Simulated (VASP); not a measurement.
Computed with PBEsol GGA, VASP's PBE PAW potentials (set 64) (plane waves; VASP).

The input files of a VASP run:

POSCAR:
```
MoP
6.4104330
  0.4999999696   0.0000000032   0.0000000000
 -0.2500000573   0.4330127759   0.0000000000
  0.0000000000   0.0000000000   0.4950596205
Mo P
1 1
Cartesian
  0.0000000000   0.0000000000   0.0000000000
  0.2500002106   0.1443374497   0.2475298102
```

**KPOINTS**
```
k-points along high-symmetry lines
10
Line-mode
Reciprocal
  0.000000   0.000000   0.000000 ! GAMMA
  0.500000   0.000000   0.000000 ! M

  0.500000   0.000000   0.000000 ! M
  0.333333   0.333333   0.000000 ! K

  0.333333   0.333333   0.000000 ! K
  0.000000   0.000000   0.000000 ! GAMMA

  0.000000   0.000000   0.000000 ! GAMMA
  0.000000   0.000000   0.500000 ! A

  0.000000   0.000000   0.500000 ! A
  0.500000   0.000000   0.500000 ! L

  0.500000   0.000000   0.500000 ! L
  0.333333   0.333333   0.500000 ! H

  0.333333   0.333333   0.500000 ! H
  0.000000   0.000000   0.500000 ! A

  0.500000   0.000000   0.500000 ! L
  0.500000   0.000000   0.000000 ! M

  0.333333   0.333333   0.500000 ! H
  0.333333   0.333333   0.000000 ! K
```

INCAR:
```
ALGO=Normal
EDIFF=1E-7
ENCUT=400
GGA=PS
ICHARG=11
ISMEAR=0
LASPH=T
LCHARG=F
LMAXMIX=4
LORBIT=11
LREAL=F
LWAVE=F
NELM=100
PREC=Accurate
SIGMA=0.05
SYSTEM=MoP
```

POTCAR, in this order: Mo_sv P (PBE.64 set). Program: vasp_std. Read from the step before: CHGCAR.

The run wrote:

OUTCAR:
```
 ion  position               nearest neighbor table
   1  0.000  0.000  0.000-   2 2.44   2 2.44   2 2.44   2 2.44   2 2.44   2 2.44
   2  0.667  0.333  0.500-   1 2.44   1 2.44   1 2.44   1 2.44   1 2.44   1 2.44
  LATTYP: Found a hexagonal cell.
 ALAT       =     3.2052163052
 C/A-ratio  =     0.9901193011
 Subroutine PRICEL returns:
 Original cell was already a primitive cell.
 Subroutine GETGRP returns: Found 12 space group operations
The static configuration has the point symmetry D_3h.
The dynamic configuration has the point symmetry D_3h.
 Subroutine INISYM returns: Found 12 space group operations
   k-points           NKPTS =     90   k-points in BZ     NKDIM =     90   number of bands    NBANDS=     13
   number of dos      NEDOS =    301   number of ions     NIONS =      2
   total plane-waves  NPLWV =  13824
   dimension x,y,z NGX =    24 NGY =   24 NGZ =   24
   dimension x,y,z NGXF=    48 NGYF=   48 NGZF=   48
   ions per type =               1   1
   PREC   = accura    normal or accurate (medium, high low for compatibility)
   ISTART =      0    job   : 0-new  1-cont  2-samecut
   ICHARG =     11    charge: 1-file 2-atom 10-const
   ISPIN  =      1    spin polarized calculation?
   LNONCOLLINEAR =      F non collinear calculations
   LSORBIT =      F    spin-orbit coupling
   INIWAV =      1    electr: 0-lowe 1-rand  2-diag
   ENCUT  =  400.0 eV  29.40 Ry    5.42 a.u.   5.23  5.23  5.18*2*pi/ulx,y,z
   NELM   =    100;   NELMIN=  2; NELMDL= -5     # of ELM steps
   EDIFF  = 0.1E-06   stopping-criterion for ELM
   LREAL  =      F    real-space projection
   NLSPLINE    = F    spline interpolate recip. space projectors
   LMAXMIX     =    4 max onsite mixed and CHGCAR
   VOSKOWN=      0    Vosko Wilk Nusair interpolation
   EDIFFG = 0.1E-05   stopping-criterion for IOM
   NSW    =      0    number of steps for IOM
   NBLOCK =      1;   KBLOCK =      1    inner block; outer block
   IBRION =     -1    ionic relax: 0-MD 1-quasi-New 2-CG
   NFREE  =      0    steps in history (QN), initial steepest desc. (CG)
   ISIF   =      2    stress and relaxation
   ISYM   =      2    0-nonsym 1-usesym 2-fastsym
   TEIN   =    0.0    initial temperature
...
```

**OSZICAR**
```
       N       E                     dE             d eps       ncg     rms          rms(c)
DAV:   1     0.101106465439E+03    0.10111E+03   -0.89307E+03  2348   0.115E+03
DAV:   2    -0.159255771715E+02   -0.11703E+03   -0.11411E+03  2810   0.326E+02
DAV:   3    -0.183273164501E+02   -0.24017E+01   -0.23646E+01  3003   0.436E+01
DAV:   4    -0.183427306022E+02   -0.15414E-01   -0.15411E-01  2545   0.382E+00
DAV:   5    -0.183428824897E+02   -0.15189E-03   -0.15188E-03  2960   0.342E-01
DAV:   6    -0.183428849707E+02   -0.24810E-05   -0.24807E-05  2580   0.421E-02
DAV:   7    -0.183428850256E+02   -0.54923E-07   -0.53965E-07  2962   0.533E-03
   1 F= -.18342885E+02 E0= -.18342077E+02  d E =-.161613E-02
```

OUTCAR:
```
 val. band max:       12.0093422953   @ k =   0.3333   0.3333   0.0000

 cond. band min:      12.0317455276   @ k =   0.5000   0.0000   0.0556



 k-point     1 :       0.0000    0.0000    0.0000
  band No.  band energies     occupation
      1     -49.0003      2.00000
      2     -23.1901      2.00000
      3     -22.9751      2.00000
      4     -22.9751      2.00000
      5      -1.9595      2.00000
      6       7.7555      2.00000
      7       8.7121      2.00000
      8       8.7121      2.00000
      9      11.3987      2.00000
     10      12.3726      0.00000
     11      12.3726      0.00000
     12      16.3063      0.00000
     13      16.3063      0.00000

 k-point     2 :       0.0556    0.0000    0.0000
  band No.  band energies     occupation
      1     -48.9992      2.00000
      2     -23.1886      2.00000
      3     -22.9865      2.00000
      4     -22.9777      2.00000
      5      -1.9009      2.00000
      6       7.7384      2.00000
      7       8.6446      2.00000
      8       8.7632      2.00000
      9      11.0052      2.00000
     10      12.3482      0.00000
     11      12.8111      0.00000
     12      16.0384      0.00000
     13      16.1848      0.00000

 k-point     3 :       0.1111    0.0000    0.0000
  band No.  band energies     occupation
      1     -48.9961      2.00000
      2     -23.1841      2.00000
      3     -23.0190      2.00000
      4     -22.9851      2.00000
      5      -1.7278      2.00000
      6       7.6145      2.00000
      7       8.5397      2.00000
      8       8.9132      2.00000
      9      10.3934      2.00000
     10      12.2792      0.00000
     11      13.5518      0.00000
     12      15.4114      0.00000
     13      15.8744      0.00000

 k-point     4 :       0.1667    0.0000    0.0000
  band No.  band energies     occupation
      1     -48.9914      2.00000
      2     -23.1775      2.00000
      3     -23.0693      2.00000
      4     -22.9964      2.00000
...
```

The density is held fixed in this step, so its total energy and stress have no physical meaning.

The structure was generated: MoP was put into the WC type (P-6m2), which need not be its known phase. It was relaxed first, which changed the volume by -9 %. The electron count is odd and the run is not spin-polarised, which forces a metal.
